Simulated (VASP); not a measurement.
Computed with LDA (Ceperley-Alder, Perdew-Zunger), VASP's LDA PAW potentials (set 64) (plane waves; VASP).

A VASP calculation is set up with these files.

**INCAR**
```
! general
SYSTEM  = V3Si
PREC    = Accurate
ENCUT   = 400
LREAL   = .False.
LASPH   = .True.   ! aspherical one-centre terms

! electronic loop
EDIFF   = 1E-6   ! SCF stop (eV)
NELM    = 100
ALGO    = Normal   ! blocked Davidson
LMAXMIX = 4   ! l cut-off of mixed one-centre charges

! smearing
ISMEAR  = 1   ! Methfessel-Paxton
SIGMA   = 0.1

! ions
IBRION  = 2
NSW     = 60
ISIF    = 3
EDIFFG  = -0.02   ! ionic stop

! output
LWAVE   = .False.
LCHARG  = .False.
```

File KPOINTS:
```
Automatic
0
Gamma
  6 6 6
0 0 0
```

### POSCAR
```
V3Si
1
    4.6083728463    -0.0000000000     0.0000000000
    0.0000000000     4.6083728463     0.0000000000
   -0.0000000000     0.0000000000     4.6083728463
V Si
6 2
Direct
  0.2500000000   0.0000000000   0.5000000000
  0.5000000000   0.2500000000   0.0000000000
  0.5000000000   0.7500000000   0.0000000000
  0.7500000000   0.0000000000   0.5000000000
  0.0000000000   0.5000000000   0.7500000000
  0.0000000000   0.5000000000   0.2500000000
  0.5000000000   0.5000000000   0.5000000000
  0.0000000000   0.0000000000   0.0000000000
```

POTCAR, in this order: V_sv Si (LDA.64 set). Program: vasp_std.

What VASP printed:

OSZICAR:
```
       N       E                     dE             d eps       ncg     rms          rms(c)
DAV:   1     0.119274386868E+04    0.11927E+04   -0.44003E+04  2072   0.160E+03
DAV:   2    -0.656231005888E+01   -0.11993E+04   -0.11808E+04  2056   0.591E+02
DAV:   3    -0.827459017452E+02   -0.76184E+02   -0.74173E+02  2630   0.155E+02
DAV:   4    -0.851108026040E+02   -0.23649E+01   -0.23365E+01  2552   0.262E+01
DAV:   5    -0.851571144630E+02   -0.46312E-01   -0.46136E-01  2517   0.359E+00    0.554E+01
DAV:   6    -0.761811098343E+02    0.89760E+01   -0.70792E+01  2324   0.505E+01    0.741E+00
DAV:   7    -0.758120758153E+02    0.36903E+00   -0.31847E+00  2373   0.113E+01    0.720E+00
DAV:   8    -0.757148039430E+02    0.97272E-01   -0.36317E-01  2375   0.215E+00    0.658E-01
DAV:   9    -0.757106058475E+02    0.41981E-02   -0.21592E-02  2568   0.565E-01    0.490E-01
DAV:  10    -0.757096933332E+02    0.91251E-03   -0.29376E-03  2463   0.358E-01    0.152E-01
DAV:  11    -0.757096948173E+02   -0.14841E-05   -0.20214E-04  2656   0.687E-02    0.436E-02
DAV:  12    -0.757096938738E+02    0.94349E-06   -0.43934E-06  1981   0.131E-02
   1 F= -.75709694E+02 E0= -.75706847E+02  d E =-.757097E+02
       N       E                     dE             d eps       ncg     rms          rms(c)
DAV:   1    -0.759015722948E+02   -0.19188E+00   -0.44248E+00  2087   0.180E+01    0.521E+00
DAV:   2    -0.757181119401E+02    0.18346E+00   -0.14207E+00  2162   0.781E+00    0.115E+00
DAV:   3    -0.757104573377E+02    0.76546E-02   -0.35949E-02  2218   0.111E+00    0.520E-01
DAV:   4    -0.757082077660E+02    0.22496E-02   -0.17828E-02  2266   0.415E-01    0.122E-01
DAV:   5    -0.757078475663E+02    0.36020E-03   -0.17454E-03  2541   0.185E-01    0.109E-01
DAV:   6    -0.757078258134E+02    0.21753E-04   -0.12297E-04  2324   0.671E-02    0.259E-02
DAV:   7    -0.757078085340E+02    0.17279E-04   -0.13170E-04  2154   0.340E-02    0.650E-03
DAV:   8    -0.757078085839E+02   -0.49964E-07   -0.40422E-06  1890   0.982E-03
   2 F= -.75707809E+02 E0= -.75705029E+02  d E =0.188529E-02
       N       E                     dE             d eps       ncg     rms          rms(c)
DAV:   1    -0.757819591265E+02   -0.74151E-01   -0.16177E+00  2101   0.110E+01    0.309E+00
DAV:   2    -0.757152633707E+02    0.66696E-01   -0.54327E-01  2141   0.476E+00    0.696E-01
DAV:   3    -0.757121722413E+02    0.30911E-02   -0.14995E-02  2167   0.706E-01    0.297E-01
DAV:   4    -0.757113583510E+02    0.81389E-03   -0.66737E-03  2252   0.250E-01    0.775E-02
DAV:   5    -0.757112223317E+02    0.13602E-03   -0.67988E-04  2461   0.121E-01    0.629E-02
DAV:   6    -0.757112143955E+02    0.79362E-05   -0.47634E-05  2386   0.413E-02    0.148E-02
DAV:   7    -0.757112090470E+02    0.53485E-05   -0.40500E-05  1882   0.190E-02    0.377E-03
DAV:   8    -0.757112090711E+02   -0.24103E-07   -0.12476E-06  1501   0.582E-03
   3 F= -.75711209E+02 E0= -.75708387E+02  d E =-.151520E-02
```

File OUTCAR:
```
------------------------ aborting loop because EDIFF is reached ----------------------------------------
  FORCE on cell =-STRESS in cart. coord.  units (eV):
  Direction    XX          YY          ZZ          XY          YZ          ZX
  --------------------------------------------------------------------------------------
  Total       -0.0033450     -0.0033450     -0.0033450     -0.0000000      0.0000000      0.0000000
  in kB       -0.0550168     -0.0550168     -0.0550168     -0.0000000      0.0000000      0.0000000
  external PRESSURE =      -0.0550168 kB  Pullay stress =       0.0000000 kB
  volume of cell :       97.41
      direct lattice vectors                 reciprocal lattice vectors
     4.601187118  0.000000000  0.000000000     0.217335217  0.000000000 -0.000000000
    -0.000000000  4.601187118  0.000000000    -0.000000000  0.217335217  0.000000000
     0.000000000 -0.000000000  4.601187118    -0.000000000 -0.000000000  0.217335217
  FREE ENERGIE OF THE ION-ELECTRON SYSTEM (eV)
  ---------------------------------------------------
  free  energy   TOTEN  =       -75.7112090711 eV

  energy  without entropy=      -75.7027432365  energy(sigma->0) =      -75.70838713

 reached required accuracy - stopping structural energy minimisation
```
(Selected blocks of OUTCAR.)

### CONTCAR
```
V3Si
   1.00000000000000
     4.6011871184982054    0.0000000000000000    0.0000000000000000
    -0.0000000000000000    4.6011871184982054    0.0000000000000000
     0.0000000000000000   -0.0000000000000000    4.6011871184982054
  V               Si
     6     2
Direct
     0.2500000000000000    0.0000000000000000    0.5000000000000000
     0.5000000000000000    0.2500000000000000    0.0000000000000000
     0.5000000000000000    0.7500000000000000    0.0000000000000000
     0.7500000000000000    0.0000000000000000    0.5000000000000000
     0.0000000000000000    0.5000000000000000    0.7500000000000000
     0.0000000000000000    0.5000000000000000    0.2500000000000000
     0.5000000000000000    0.5000000000000000    0.5000000000000000
     0.0000000000000000    0.0000000000000000    0.0000000000000000
```

The compound is V3Si in the A15 structure. This run relaxes it. Symmetry was kept, so distortions that lower it aren't found. The start is the result of an earlier pass. The run is not spin-polarised, so no magnetic state was tried.
